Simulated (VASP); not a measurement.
All values below come from PBE GGA, VASP's PBE PAW potentials (set 64) (plane waves; VASP).

A VASP calculation is set up with these files.

### POSCAR
```
Si2W
4.5150060
 -0.3560050640   0.3560050640   0.8640143557
  0.3560050640  -0.3560050640   0.8640143557
  0.3560050640   0.3560050640  -0.8640143557
Si W
2 1
Direct
  0.3236050000   0.3349900000  -0.0195980000
  0.6721780000   0.6486660000  -0.0002190000
  0.0042170000   0.0163440000   0.0198160000
```

### INCAR
```
ISIF=2   # forces and stress, cell fixed
LREAL=.False.   # projection in real space or not
LASPH=.True.
LWAVE=.False.
ISMEAR=-1   # Fermi-Dirac
EDIFF=1E-6   # SCF stop (eV)
LMAXMIX=6   # l cut-off of mixed one-centre charges
ALGO=Normal
ENCUT=300   # plane-wave cut-off (eV)
PREC=Accurate
GGA=PE
NELM=100
LCHARG=.False.
SYSTEM=Si2W
SIGMA=0.1
```

**KPOINTS**
```
K-points
0
Gamma
 11 11 14
0 0 0
```

POTCAR, in this order: Si W_sv (PBE.64 set). Program: vasp_std.

What VASP printed:

File OSZICAR:
```
       N       E                     dE             d eps       ncg     rms          rms(c)
DAV:   1     0.886022403857E+02    0.88602E+02   -0.82271E+03 25608   0.101E+03
DAV:   2    -0.229334011579E+02   -0.11154E+03   -0.10992E+03 30158   0.278E+02
DAV:   3    -0.255307804467E+02   -0.25974E+01   -0.25551E+01 33728   0.404E+01
DAV:   4    -0.255476858409E+02   -0.16905E-01   -0.16891E-01 29549   0.370E+00
DAV:   5    -0.255478765164E+02   -0.19068E-03   -0.19067E-03 33770   0.373E-01    0.260E+01
DAV:   6    -0.248004519432E+02    0.74742E+00   -0.43015E+00 31026   0.155E+01    0.912E+00
DAV:   7    -0.247181610984E+02    0.82291E-01   -0.27088E-01 28695   0.314E+00    0.463E+00
DAV:   8    -0.246970952703E+02    0.21066E-01   -0.44598E-02 33693   0.184E+00    0.311E-01
DAV:   9    -0.246966388903E+02    0.45638E-03   -0.14018E-03 29682   0.308E-01    0.176E-01
DAV:  10    -0.246965630926E+02    0.75798E-04   -0.32110E-04 32391   0.169E-01    0.418E-02
DAV:  11    -0.246965592144E+02    0.38781E-05   -0.33741E-05 31383   0.480E-02    0.150E-02
DAV:  12    -0.246965596279E+02   -0.41342E-06   -0.15391E-06 20427   0.101E-02
   1 F= -.24696560E+02 E0= -.24691974E+02  d E =-.917037E-02
```

OUTCAR:
```
------------------------ aborting loop because EDIFF is reached ----------------------------------------
  FORCE on cell =-STRESS in cart. coord.  units (eV):
  Direction    XX          YY          ZZ          XY          YZ          ZX
  --------------------------------------------------------------------------------------
  Total        1.1692796      1.2117858      1.7657025      0.0308289     -0.2487273      0.0706073
  in kB       46.4687155     48.1579671     70.1713480      1.2251806     -9.8847515      2.8060279
  external PRESSURE =      54.9326769 kB  Pullay stress =       0.0000000 kB
  volume of cell :       40.32
      direct lattice vectors                 reciprocal lattice vectors
    -1.607365000  1.607365000  3.901030000     0.000000000  0.311068115  0.128171278
     1.607365000 -1.607365000  3.901030000     0.311068115  0.000000000  0.128171278
     1.607365000  1.607365000 -3.901030000     0.311068115  0.311068115  0.000000000
 POSITION                                       TOTAL-FORCE (eV/Angst)
 -----------------------------------------------------------------------------------
      1.59416      1.55756     -1.25538         0.315591      0.604609     -0.856786
      1.56922      1.64481      1.25248         0.608167     -0.390196      0.926004
      0.05134      0.01236      0.00291        -0.923757     -0.214413     -0.069218
 -----------------------------------------------------------------------------------
    total drift:                                0.000176      0.000018      0.000008
  FREE ENERGIE OF THE ION-ELECTRON SYSTEM (eV)
  ---------------------------------------------------
  free  energy   TOTEN  =       -24.6965596279 eV

  energy  without entropy=      -24.6873892582  energy(sigma->0) =      -24.69197444
```
(Selected blocks of OUTCAR.)

At this cut-off the stress carries a Pulay error, which pulls relaxed volumes low.

The structure comes from a computed database's Si2W entry; how it stands against other phases isn't given here. The cell was not relaxed at this level, atoms are displaced from their ideal sites.
